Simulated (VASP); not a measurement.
VASP runs on Pt$_{3}$Ti (L1_2) share one base input (PBE GGA, plane waves, VASP's PBE PAW potentials (set 64)) and change the settings named in each case.

File POSCAR:
```
Pt3Ti
1.0
  4.0327610000   0.0000000000   0.0000000000
  0.0000000000   3.8201800000   0.0000000000
  0.0000000000   0.0000000000   3.9250140000
Ti Pt
1 3
Direct
  0.0000000000   0.0000000000   0.0000000000
  0.0000000000   0.5000000000   0.5000000000
  0.5000000000   0.0000000000   0.5000000000
  0.5053360000   0.5000000000   0.0000000000
```

INCAR:
```
SYSTEM = Pt3Ti
PREC = Accurate
ENCUT = 400
EDIFF = 1E-6
NELM = 100
ALGO = Normal
LREAL = .FALSE.
LASPH = .TRUE.
ISMEAR = 1
SIGMA = 0.1
GGA = PE
LMAXMIX = 6
LWAVE = .FALSE.
LCHARG = .FALSE.
ISIF = 2
```

### KPOINTS
```
Automatic mesh
0
Gamma
7 7 7
0 0 0
```

POTCAR, in this order: Ti_sv Pt (PBE.64 set). Program: vasp_std.

| change | E(σ→0) (eV/atom) | pressure (GPa) | largest force (eV/Å) | −TS (eV) |
|---|---|---|---|---|
| base run | -7.3708 | 4.05 | 0.130 | 0.0002 |
| LDAU = .TRUE., LDAUJ = 0 0, LDAUL = 2 -1, LDAUTYPE = 2, LDAUU = 1.0 0 | -7.1893 | 4.89 | 0.136 | 0.0003 |
| LDAU = .TRUE., LDAUJ = 0 0, LDAUL = 2 -1, LDAUTYPE = 2, LDAUU = 2.0 0 | -7.0112 | 5.75 | 0.143 | 0.0004 |
| LDAU = .TRUE., LDAUJ = 0 0, LDAUL = 2 -1, LDAUTYPE = 2, LDAUU = 3.0 0 | -6.8367 | 6.62 | 0.150 | 0.0005 |
| LDAU = .TRUE., LDAUJ = 0 0, LDAUL = 2 -1, LDAUTYPE = 2, LDAUU = 4.0 0 | -6.6657 | 7.50 | 0.156 | 0.0005 |
| LDAU = .TRUE., LDAUJ = 0 0, LDAUL = 2 -1, LDAUTYPE = 2, LDAUU = 5.0 0 | -6.4984 | 8.39 | 0.163 | 0.0004 |
| LDAU = .TRUE., LDAUJ = 0 0, LDAUL = 2 -1, LDAUTYPE = 2, LDAUU = 6.0 0 | -6.3348 | ___ | ___ | 0.0002 |
| LDAU = .TRUE., LDAUJ = 0 0, LDAUL = 2 -1, LDAUTYPE = 2, LDAUU = 8.0 0 | -6.0194 | 11.08 | 0.183 | 0.0004 |
| LDAU = .TRUE., LDAUJ = 0 0, LDAUL = 2 -1, LDAUTYPE = 2, LDAUU = 5.0 0, LMAXMIX = 2 | -6.4984 | 8.38 | 0.163 | 0.0004 |

Problem. Complete the blanks.

Solution. 
- LDAU = .TRUE., LDAUJ = 0 0, LDAUL = 2 -1, LDAUTYPE = 2, LDAUU = 6.0 0, pressure (GPa): 9.29
- LDAU = .TRUE., LDAUJ = 0 0, LDAUL = 2 -1, LDAUTYPE = 2, LDAUU = 6.0 0, largest force (eV/Å): 0.170

Energies of different potentials or functionals have different zeros. Unless said otherwise, spin-orbit coupling is left out, though it shifts the bands of the heavy elements here.

Left out are runs that ran out of time, are held back, or changed the cell or the kind of run, fixed moments of cells without a moment, rows past the twelfth, gaps on odd meshes, pressures of charged cells and columns that move by less than the noise.

The compound is Pt3Ti in the L1_2 structure. The cell was not relaxed at this level, it is distorted from the ideal structure.
